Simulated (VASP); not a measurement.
# CSeO: structure and properties in VASP, part 2 of 5

Aim: relax CSeO, then compute properties on the relaxed cell. The cell is invented: it takes the structure of a Materials Project entry for CSO (space group 8 there), with some of its atoms replaced by other elements, volume scaled by an estimate. It may not be a known or stable phase. The atoms of the start are displaced at random from the sites of a Cm cell.

VASP 6.6.1, plane waves and PAW; the level of theory is named at each step.

So far, gap on the k-mesh (eV): step 3 (relaxing cell and atoms (LDA)) 3.45.

## (4) Second relaxation

Level of this step: LDA; plane waves and PAW (Se, O, C); invented cell (VASP).

The basis stayed that of the start cell while the cell moved. A rerun from the cell reached resets it; the error of the finite cutoff stays.

The input, INCAR:

```
SYSTEM = CSeO
PREC = Accurate
ENCUT = 520
EDIFF = 1E-06
NELM = 100
ISMEAR = -1
SIGMA = 0.05
LREAL = .FALSE.
ALGO = Normal
GGA = CA
NBANDS = 14
LORBIT = 11
LWAVE = .FALSE.
LCHARG = .FALSE.
IBRION = 2
NSW = 60
ISIF = 3
EDIFFG = -0.01
```

The input, POSCAR:

```
CSeO
1.0
    2.5769889700     -2.9785923200      0.0000000000
    2.5769889700      2.9785923200      0.0000000000
   -0.8975214400      0.0000000000      3.8488057500
Se O C
1 1 1
Direct
    0.2913478560      0.2913478560      0.9583943580
    0.7903195000      0.7903195000      0.4604760850
    0.5870997410      0.5870997410      0.2557775570
```

The input, KPOINTS:

```
Automatic mesh
0
Gamma
7 7 7
0 0 0
```

The projector-augmented-wave data sets are Se, O and C (LDA family, release 64).

The cell reached was symmetrised within 0.01 Å before this step, which raises the operations from 1 to 2, which the run then keeps.

Run with:

```sh
$ mpirun -np 1 vasp_std
```

The log of the run:

```text
[... set-up lines as in an earlier step ...]
 entering main loop
       N       E                     dE             d eps       ncg     rms          rms(c)
DAV:   1     0.720926782235E+02    0.72093E+02   -0.73500E+03  2808   0.982E+02
DAV:   2    -0.160977957361E+02   -0.88190E+02   -0.82522E+02  3656   0.204E+02
DAV:   3    -0.214839724251E+02   -0.53862E+01   -0.53534E+01  3442   0.542E+01
DAV:   4    -0.215315201395E+02   -0.47548E-01   -0.47535E-01  3346   0.609E+00
DAV:   5    -0.215321297713E+02   -0.60963E-03   -0.60962E-03  3520   0.664E-01    0.101E+01
DAV:   6    -0.205564589611E+02    0.97567E+00   -0.27034E+00  2950   0.178E+01    0.509E+00
DAV:   7    -0.203987662127E+02    0.15769E+00   -0.31745E-01  3166   0.628E+00    0.326E+00
DAV:   8    -0.203645959926E+02    0.34170E-01   -0.13621E-01  3268   0.263E+00    0.608E-01
DAV:   9    -0.203610314743E+02    0.35645E-02   -0.45027E-03  3490   0.745E-01    0.220E-01
DAV:  10    -0.203607505080E+02    0.28097E-03   -0.26373E-03  3064   0.344E-01    0.727E-02
DAV:  11    -0.203607067793E+02    0.43729E-04   -0.15632E-04  3412   0.129E-01    0.202E-02
DAV:  12    -0.203607097393E+02   -0.29600E-05   -0.28522E-05  3142   0.420E-02    0.866E-03
DAV:  13    -0.203607105084E+02   -0.76906E-06   -0.36031E-06  3502   0.143E-02
   1 F= -.20360711E+02 E0= -.20360711E+02  d E =-.203607E+02
 curvature:   0.00 expect dE= 0.000E+00 dE for cont linesearch  0.000E+00
 trial: gam= 0.00000 g(F)=  0.701E-05 g(S)=  0.866E-05 ort = 0.000E+00 (trialstep = 0.100E+01)
 search vector abs. value=  0.157E-04
 reached required accuracy - stopping structural energy minimisation
```

Wall time 36 s (1 MPI rank of Intel Xeon Platinum 8488C (Sapphire Rapids), shared host); peak memory 0.21 GiB.

Parts of OUTCAR (step 4):

```text
  LATTYP: Found a base centered monoclinic cell.
 ALAT       =     5.1539779400
 B/A-ratio  =     1.1558420912
 C/A-ratio  =     0.7667997767
 COS(beta)  =    -0.2271016548

 Subroutine GETGRP returns: Found  2 space group operations
 (whereof  2 operations were pure point group operations)

The static configuration has the point symmetry C_1h.

 Found    100 irreducible k-points:

   k-points           NKPTS =    100   k-points in BZ     NKDIM =    100   number of bands    NBANDS=     14

   ENCUT  =  520.0 eV  38.22 Ry    6.18 a.u.   7.32  7.32  7.35*2*pi/ulx,y,z

   NELECT =      16.0000    total number of electrons

 E-fermi :   0.8731

 k-point     1 :       0.0000    0.0000    0.0000
  band No.  band energies     occupation
    ...
      4      -5.2894      2.00000
      5      -5.2875      2.00000
      6      -4.5380      2.00000
      7      -0.5198      2.00000
      8      -0.5152      2.00000
      9       3.2011      0.00000
     10       3.2216      0.00000
     11       4.3507      0.00000
     12       7.6700      0.00000
     13      10.9733      0.00000
    ...

 k-point     2 :       0.1429    0.0000    0.0000
  band No.  band energies     occupation
    ...
      4      -5.3902      2.00000
      5      -5.2913      2.00000
      6      -4.7138      2.00000
      7      -0.7784      2.00000
      8      -0.4679      2.00000
      9       3.2622      0.00000
     10       3.4353      0.00000
     11       4.8852      0.00000
     12       7.6560      0.00000
     13      10.5325      0.00000
    ...

  Total        0.0138448      0.0096801      0.0067097      0.0000000      0.0000000      0.0102042
  in kB        0.3754203      0.2624901      0.1819436      0.0000000      0.0000000      0.2767000
  external PRESSURE =       0.2732847 kB  Pullay stress =       0.0000000 kB

  energy-cutoff  :      520.00
  volume of cell :       59.09
      direct lattice vectors                 reciprocal lattice vectors
     2.576988970 -2.978592320  0.000000000     0.194024889 -0.167864530  0.045245593
     2.576988970  2.978592320  0.000000000     0.194024889  0.167864530  0.045245593
    -0.897521440  0.000000000  3.848805750     0.000000000  0.000000000  0.259820855

 POSITION                                       TOTAL-FORCE (eV/Angst)
 -----------------------------------------------------------------------------------
      0.64142      0.00000      3.68867         0.003558      0.000000      0.007656
      3.66000      0.00000      1.77228         0.002565      0.000000     -0.003279
      2.79633      0.00000      0.98444        -0.006123      0.000000     -0.004377
 -----------------------------------------------------------------------------------
    total drift:                               -0.000608      0.000000      0.000037

  FREE ENERGIE OF THE ION-ELECTRON SYSTEM (eV)
  ---------------------------------------------------
  free  energy   TOTEN  =       -20.3607105084 eV

  energy  without entropy=      -20.3607105084  energy(sigma->0) =      -20.36071051

 total charge
# of ion       s       p       d       tot
------------------------------------------
    1        1.491   2.344   0.084   3.919
    2        1.595   3.529   0.000   5.124
    3        0.912   1.652   0.000   2.564
--------------------------------------------------
tot          3.998   7.525   0.084  11.608

[... 2 parts as in an earlier step ...]

[... 7 further parts left out ...]
```

The run keeps the 2 symmetry operations of its start, so it cannot find a distortion of lower symmetry.

Little changed from the start: no atom moved by 0.005 Å and no cell edge by 0.1 %.

Numbers from this step:

| Quantity | Value |
| --- | --- |
| irreducible k-points | 100 |
| symmetry operations | 2 |
| Fermi energy | 0.8731 eV |
| pressure | 0.02733 GPa |
| SCF cycles over all ionic steps | 13 |

It ends with a largest force of 0.008 eV/Å and a pressure of 0.03 GPa. The volume moved by under 0.01 %: the run met its threshold at the first step.

## (5) Single point with fields (LDA)

A single point on the relaxed cell gives a clean self-consistent state, with density, ELF and potential written out.

Edit INCAR of step 4 so:

```diff
@@ -13,6 +13,5 @@
 LWAVE = .FALSE.
-LCHARG = .FALSE.
-IBRION = 2
-NSW = 60
-ISIF = 3
-EDIFFG = -0.01
+LCHARG = .TRUE.
+ISIF = 2
+LELF = .TRUE.
+LVHAR = .TRUE.
```

POSCAR is that of step 4.

KPOINTS is that of step 4.

Run with:

```sh
$ mpirun -np 1 vasp_std
```

The log of the run:

```text
[... set-up lines as in an earlier step ...]
 entering main loop
       N       E                     dE             d eps       ncg     rms          rms(c)
[... 13 cycles as in an earlier step ...]
   1 F= -.20360711E+02 E0= -.20360711E+02  d E =-.132309E-10
```

Wall time 40 s (1 MPI rank); peak memory 0.21 GiB.

OUTCAR, selected parts (step 5):

```text
   NELECT =      16.0000    total number of electrons

 E-fermi :   0.8731

[... 20 parts as in an earlier step ...]

[... 2 further parts left out ...]
```

This step gave:

* SCF cycles: 13

Valence electrons inside each PAW sphere by angular momentum. Sphere charges, by row:

| atom | s (e) | p (e) | d (e) | tot (e) |
| --- | --- | --- | --- | --- |
| Se1 | 1.491 | 2.344 | 0.084 | 3.919 |
| O2 | 1.595 | 3.529 | 0 | 5.124 |
| C3 | 0.912 | 1.652 | 0 | 2.564 |

Valence density in the ac plane at fractional y = 0.291, with atoms of Se within 0.2 Å of it. It is the smooth field of the valence electrons, not physical close to the nuclei.

Values in e/Å³, 14 rows by 14 columns, each cell a mean:
```
 0.39  0.74  0.77  0.12 -0.33  0.21  0.76  0.63  0.33  0.14  0.07  0.05  0.07  0.14
 0.36  0.69  0.84  0.55  0.38  0.69  0.82  0.51  0.25  0.11  0.05  0.04  0.06  0.13
 0.26  0.50  0.77  0.85  0.85  0.81  0.62  0.31  0.16  0.07  0.04  0.03  0.05  0.10
 0.16  0.29  0.47  0.59  0.60  0.49  0.33  0.17  0.09  0.04  0.02  0.02  0.04  0.07
 0.08  0.14  0.22  0.27  0.27  0.22  0.15  0.08  0.05  0.03  0.02  0.02  0.02  0.04
 0.04  0.06  0.09  0.10  0.10  0.09  0.06  0.04  0.03  0.02  0.02  0.01  0.02  0.02
 0.02  0.03  0.04  0.05  0.05  0.05  0.04  0.04  0.03  0.02  0.02  0.02  0.01  0.02
 0.02  0.02  0.03  0.04  0.05  0.06  0.06  0.06  0.05  0.04  0.03  0.02  0.02  0.01
 0.02  0.03  0.05  0.07  0.09  0.11  0.12  0.11  0.10  0.07  0.04  0.03  0.02  0.02
 0.04  0.06  0.11  0.16  0.21  0.24  0.25  0.22  0.18  0.11  0.07  0.04  0.02  0.02
 0.07  0.13  0.24  0.36  0.45  0.48  0.46  0.37  0.27  0.16  0.08  0.04  0.03  0.04
 0.14  0.27  0.49  0.68  0.75  0.77  0.72  0.53  0.35  0.19  0.09  0.05  0.04  0.06
 0.24  0.48  0.79  0.78  0.58  0.66  0.83  0.65  0.39  0.19  0.09  0.05  0.05  0.09
 0.33  0.66  0.84  0.36 -0.14  0.20  0.73  0.68  0.39  0.18  0.08  0.05  0.06  0.12
```
Columns run along a (3.9 Å), rows up along c (4.0 Å). Atoms in or near the plane, at fractional coordinates: Se at (0.29, 0.96).

ELF in the ac plane at fractional y = 0.291, with atoms of Se within 0.2 Å of it. It is the smooth field of the valence electrons, not physical close to the nuclei.

Ten even steps from '_' (0.01) to '@' (0.92), each cell a mean:
```
@@@@@@##****%%%%##++::__::**
@@@@@@%%%%@@@@@@%%++..__::**
%%@@@@@@@@@@@@@@##--____..++
##%%@@@@@@@@@@%%++::______--
==**%%@@@@%%##==::________..
..--==++==--::______________
____......__________________
__________........__________
____..::----------::________
..==++**********++==::______
==##%%%%%%######**++::______
##@@@@@@%%######**++--____::
@@@@@@%%##**######++::____==
@@@@@@%%++++######++::__..++
```
Columns run along a (3.9 Å), rows up along c (4.0 Å). Atoms in or near the plane, at fractional coordinates: Se at (0.29, 0.96).

Electrostatic potential energy in the ac plane at fractional y = 0.291, with atoms of Se within 0.2 Å of it. With pseudopotentials it is smooth inside the atoms' cores, unlike the true potential.

Ten even steps from '0' (-51 eV) to '9' (5 eV), each cell a mean:
```
84012006899999
85000027999999
87311368999999
98766789999999
99989999999999
99999999999999
99999999999999
99999999999999
99999999999999
99999999999999
99988888999999
99753358999999
98300016899999
86001005899999
```
Columns run along a (3.9 Å; values clipped at the 3rd and 97th percentile), rows up along c (4.0 Å). Atoms in or near the plane, at fractional coordinates: Se at (0.29, 0.96).

In this run the pressure is 0.03 GPa, small enough to go on; single stress components reach 0.04 GPa.

## (6) Band structure (LDA)

Levels along the symmetry lines show where the bands peak and cross; KPOINTS_OPT computes them in the converged potential.

The input, INCAR:

```
SYSTEM = CSeO
PREC = Accurate
ENCUT = 520
EDIFF = 1E-06
NELM = 100
ISMEAR = -1
SIGMA = 0.05
LREAL = .FALSE.
ALGO = Normal
GGA = CA
NBANDS = 21
LORBIT = 11
LWAVE = .FALSE.
LCHARG = .FALSE.
```

POSCAR is that of step 5.

KPOINTS is that of step 5.

The input, KPOINTS_OPT:

```
Line mode
16
Line-mode
Reciprocal
  0.00000000   0.00000000   0.00000000 GAMMA
 -0.43580573  -0.43580573   0.56650115 Y

 -0.43580573  -0.43580573   0.56650115 Y
 -0.49895511  -0.49895511   0.50321242 F

 -0.49895511  -0.49895511   0.50321242 F
 -0.50000000  -0.50000000   0.50000000 L

 -0.50000000  -0.50000000   0.50000000 L
 -0.49785805  -0.50214195   0.50000000 I

  0.49785805  -0.49785805  -0.50000000 I1
  0.00000000   0.00000000  -0.50000000 Z

  0.00000000   0.00000000  -0.50000000 Z
 -0.37265635  -0.37265635  -0.37021013 H

 -0.37265635  -0.37265635  -0.37021013 H
 -0.50104489  -0.50104489   0.49678758 F1

  0.37265635  -0.62734365   0.37021013 H1
  0.43580573  -0.56419427   0.43349885 Y1

  0.43580573  -0.56419427   0.43349885 Y1
  0.50000000  -0.50000000   0.00000000 X

  0.50000000  -0.50000000   0.00000000 X
  0.00000000   0.00000000   0.00000000 GAMMA

  0.00000000   0.00000000   0.00000000 GAMMA
  0.00000000  -0.50000000   0.50000000 N

  0.00000000  -0.50000000   0.00000000 M
  0.00000000   0.00000000   0.00000000 GAMMA
```

Run with:

```sh
$ mpirun -np 1 vasp_std
```

The log of the run:

```text
[... set-up lines as in an earlier step ...]
 entering main loop
       N       E                     dE             d eps       ncg     rms          rms(c)
DAV:   1     0.615342152250E+02    0.61534E+02   -0.69253E+03  4200   0.657E+02
DAV:   2    -0.174598937039E+02   -0.78994E+02   -0.74242E+02  5357   0.155E+02
DAV:   3    -0.215036919004E+02   -0.40438E+01   -0.39976E+01  5187   0.335E+01
DAV:   4    -0.215319203527E+02   -0.28228E-01   -0.28220E-01  4939   0.333E+00
DAV:   5    -0.215321405359E+02   -0.22018E-03   -0.22018E-03  5210   0.288E-01    0.101E+01
DAV:   6    -0.205604628050E+02    0.97168E+00   -0.16856E+00  4693   0.119E+01    0.519E+00
DAV:   7    -0.203987235238E+02    0.16174E+00   -0.21905E-01  4740   0.405E+00    0.322E+00
DAV:   8    -0.203633399321E+02    0.35384E-01   -0.92673E-02  5055   0.164E+00    0.633E-01
DAV:   9    -0.203609592768E+02    0.23807E-02   -0.38480E-03  5048   0.480E-01    0.199E-01
DAV:  10    -0.203607252552E+02    0.23402E-03   -0.10109E-03  4995   0.170E-01    0.597E-02
DAV:  11    -0.203607074092E+02    0.17846E-04   -0.88713E-05  4950   0.703E-02    0.172E-02
DAV:  12    -0.203607098440E+02   -0.24348E-05   -0.11107E-05  5095   0.192E-02    0.665E-03
DAV:  13    -0.203607103932E+02   -0.54926E-06   -0.10027E-06  4126   0.656E-03
   1 F= -.20360710E+02 E0= -.20360710E+02  d E =-.483562E-10
 Start KPOINTS_OPT (optional k-point list driver)
k-point batch [1-100\192]
       N       E                     dE             ncg
DAV:   1    -0.516314843535E+04   -0.58894E+05     4200
DAV:   2    -0.123347182923E+05   -0.71716E+04     5472
DAV:   3    -0.126834757426E+05   -0.34876E+03     5232
DAV:   4    -0.126856726161E+05   -0.21969E+01     5007
DAV:   5    -0.126856895836E+05   -0.16967E-01     5058
DAV:   6    -0.126856897791E+05   -0.19556E-03     5272
DAV:   7    -0.126856897816E+05   -0.24972E-05     4256
DAV:   8    -0.126856897819E+05   -0.23767E-06     3282
k-point batch [101-192\192]
       N       E                     dE             ncg
DAV:   1     0.523958816939E+03   -0.42696E+05     3864
DAV:   2    -0.645896693026E+04   -0.69829E+04     4980
DAV:   3    -0.681805815751E+04   -0.35909E+03     4796
DAV:   4    -0.682049449146E+04   -0.24363E+01     4528
DAV:   5    -0.682051471648E+04   -0.20225E-01     4734
DAV:   6    -0.682051496880E+04   -0.25232E-03     5067
DAV:   7    -0.682051497238E+04   -0.35799E-05     3977
DAV:   8    -0.682051497266E+04   -0.28287E-06     3112
```

Elapsed: 1.9 min, on 1 MPI rank; peak memory 0.29 GiB.

OUTCAR, selected parts (step 6):

```text
   k-points           NKPTS =    100   k-points in BZ     NKDIM =    100   number of bands    NBANDS=     21

   NELECT =      16.0000    total number of electrons

 E-fermi :   0.8053

 k-point     1 :       0.0000    0.0000    0.0000
  band No.  band energies     occupation
    ...
      4      -5.2895      2.00000
      5      -5.2876      2.00000
      6      -4.5382      2.00000
      7      -0.5200      2.00000
      8      -0.5153      2.00000
      9       3.2011      0.00000
     10       3.2215      0.00000
     11       4.3506      0.00000
     12       7.6699      0.00000
     13      10.9733      0.00000
    ...

  Total        0.0172334      0.0134080      0.0101675      0.0000000      0.0000000      0.0098938
  in kB        0.4673078      0.3635763      0.2757065      0.0000000      0.0000000      0.2682835
  external PRESSURE =       0.3688635 kB  Pullay stress =       0.0000000 kB

 POSITION                                       TOTAL-FORCE (eV/Angst)
 -----------------------------------------------------------------------------------
      0.64142      0.00000      3.68867         0.003534      0.000000      0.007636
      3.66000      0.00000      1.77228         0.002430      0.000000     -0.003404
      2.79633      0.00000      0.98444        -0.005964      0.000000     -0.004231
 -----------------------------------------------------------------------------------
    total drift:                               -0.000574      0.000000      0.000068

  FREE ENERGIE OF THE ION-ELECTRON SYSTEM (eV)
  ---------------------------------------------------
  free  energy   TOTEN  =       -20.3607103932 eV

  energy  without entropy=      -20.3607103932  energy(sigma->0) =      -20.36071039

[... 8 parts as in an earlier step ...]

[... 8 further parts left out ...]
```

Within 0.02 Å the cell has space group R3m; at a tight tolerance a small distortion makes it Cm. Spin-orbit coupling is off here; it would split degenerate levels, and where the valence top consists of them it lifts Se p states by about 0.1 eV.

This step gave:

```yaml
bands: 21
fermi_energy: 0.8053 eV
pressure: 0.03689 GPa
least_gap_on_mesh_and_path: 3.402 eV
least_direct_gap_on_mesh_and_path: 3.716 eV
valence_top_at_k: 0, 0, -0.5
conduction_bottom_at_k: -0.05811, -0.05811, 0.07553
```

The electronic bands at the labelled points (eV, zero at the valence-band top; v1 is the highest filled band, c1 the lowest empty one):

| point | v4 | v3 | v2 | v1 | c1 | c2 | c3 | c4 |
| --- | --- | --- | --- | --- | --- | --- | --- | --- |
| Γ | -5.06 | -4.31 | -0.29 | -0.28 | 3.43 | 3.45 | 4.58 | 7.90 |
| 0.47 of the way | -5.26 | -4.59 | -0.80 | -0.66 | 3.76 | 4.14 | 6.03 | 8.29 |
| Y | -5.65 | -5.17 | -1.39 | -1.37 | 4.69 | 4.70 | 5.73 | 9.12 |
| 0.47 of the way | -5.64 | -5.42 | -1.50 | -1.48 | 4.85 | 4.86 | 5.88 | 9.00 |
| F | -5.64 | -5.56 | -1.55 | -1.53 | 4.93 | 4.94 | 5.97 | 8.94 |
| 0.53 of the way | -5.64 | -5.56 | -1.55 | -1.53 | 4.93 | 4.94 | 5.97 | 8.94 |
| L | -5.64 | -5.57 | -1.55 | -1.53 | 4.93 | 4.94 | 5.97 | 8.94 |
| 0.47 of the way | -5.64 | -5.57 | -1.55 | -1.53 | 4.93 | 4.94 | 5.97 | 8.94 |
| I | -5.64 | -5.57 | -1.55 | -1.53 | 4.93 | 4.94 | 5.97 | 8.94 |
| jump to I1 | -5.64 | -5.57 | -1.55 | -1.53 | 4.93 | 4.94 | 5.97 | 8.94 |
| 0.53 of the way | -5.41 | -5.29 | -1.31 | -0.64 | 4.30 | 4.89 | 6.66 | 8.16 |
| Z | -5.13 | -5.07 | -1.29 | 0.00 | 3.75 | 4.62 | 7.24 | 8.22 |
| 0.53 of the way | -5.33 | -4.81 | -0.76 | -0.37 | 3.76 | 4.11 | 6.15 | 8.81 |
| H | -5.66 | -4.68 | -1.02 | -1.01 | 4.24 | 4.24 | 5.44 | 9.47 |
| 0.47 of the way | -5.22 | -4.81 | -0.84 | -0.40 | 3.63 | 4.41 | 5.82 | 8.01 |
| F1 | -5.64 | -5.56 | -1.55 | -1.53 | 4.93 | 4.94 | 5.97 | 8.94 |
| jump to H1 | -5.66 | -4.68 | -1.02 | -1.01 | 4.24 | 4.24 | 5.44 | 9.47 |
| 0.47 of the way | -5.66 | -4.87 | -1.20 | -1.19 | 4.45 | 4.45 | 5.53 | 9.30 |
| Y1 | -5.65 | -5.17 | -1.39 | -1.37 | 4.69 | 4.70 | 5.73 | 9.12 |
| 0.47 of the way | -5.41 | -4.78 | -1.02 | -0.91 | 4.03 | 4.42 | 5.71 | 8.37 |
| X | -5.19 | -4.61 | -0.77 | -0.36 | 3.46 | 4.28 | 5.57 | 7.91 |
| 0.47 of the way | -5.14 | -4.44 | -0.82 | -0.38 | 3.59 | 3.92 | 5.77 | 8.20 |
| Γ | -5.06 | -4.31 | -0.29 | -0.28 | 3.43 | 3.45 | 4.58 | 7.90 |
| 0.47 of the way | -5.12 | -4.40 | -0.78 | -0.37 | 3.57 | 3.82 | 5.74 | 8.10 |
| N | -5.18 | -4.61 | -0.77 | -0.34 | 3.46 | 4.30 | 5.57 | 7.94 |
| jump to M | -5.12 | -5.07 | -1.32 | -0.01 | 3.76 | 4.63 | 7.21 | 8.26 |

Of the projections kept (Se, O, C), the largest for each band there, as a share of the weight inside these atoms' spheres; weight between the spheres isn't counted:

| point | v4 | v3 | v2 | v1 | c1 | c2 | c3 | c4 |
| --- | --- | --- | --- | --- | --- | --- | --- | --- |
| Γ | O 0.71 | Se 0.46 | Se 0.77 | Se 0.77 | C 0.36 | C 0.36 | Se 0.68 | Se 0.64 |
| Y | O 0.65 | Se 0.52 | Se 0.71 | Se 0.71 | C 0.45 | C 0.44 | Se 0.57 | C 0.43 |
| F | O 0.65 | Se 0.63 | Se 0.73 | Se 0.72 | C 0.42 | C 0.41 | Se 0.56 | C 0.55 |
| L | O 0.65 | Se 0.63 | Se 0.73 | Se 0.72 | C 0.42 | C 0.41 | Se 0.56 | C 0.55 |
| I | O 0.65 | Se 0.63 | Se 0.73 | Se 0.72 | C 0.42 | C 0.41 | Se 0.56 | C 0.55 |
| I1 | O 0.65 | Se 0.63 | Se 0.73 | Se 0.72 | C 0.42 | C 0.41 | Se 0.56 | C 0.55 |

The path lowers the gap by 0.05 eV against the mesh alone, so a band edge lies off the mesh.

[end of part 2 of 5]

[Lines on the potential files, build, host, timing and source positions are cut from VASP's logs without a mark.]

[Logs are printed without paths, hosts, clocks, repeated set-up lines and the standing remarks that a program may print on its own settings, such as how far it seeks lower states.]

[Hosts, paths, dates, database ids (printed as entryN), source tags and the programs' standing remarks are cut or masked in the printed files.]

[A measured line is paired with the nearest computed mode of its activity, which favours agreement.]

[In band tables of VASP the shares of atoms and orbitals are scaled to a sum of 1 inside the atoms' spheres.]
